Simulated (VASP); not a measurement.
```
CELL_PARAMETERS angstrom
      0.00000     3.13465     3.18167
      3.13465     0.00000     3.18167
      3.13465     3.13465     0.00000
ATOMIC_POSITIONS crystal
  Hg 0.00000 0.00000 0.00000
  Se 0.25000 0.25000 0.25000
```

Level of theory: PBE GGA, VASP's PBE PAW potentials (set 64) (plane waves; VASP 6.6.1). Run with 480 eV cut-off, 10×10×10 Γ-centred mesh, first-order Methfessel-Paxton smearing of 0.10 eV, potentials Hg Se.

Unless said otherwise, spin-orbit coupling is left out, though it shifts the bands of the heavy elements here.

Question: Estimate the energy per atom (σ→0), band gap (on the k-mesh) with the smallest direct gap where there is one.

Answer: 
```yaml
band gap (on the k-mesh): none (metal, semimetal or under 0.01 eV)
energy per atom (σ→0): -2.044 eV/atom
```

The compound is HgSe in the zinc blende structure. This cell was strained or had an atom moved on purpose.
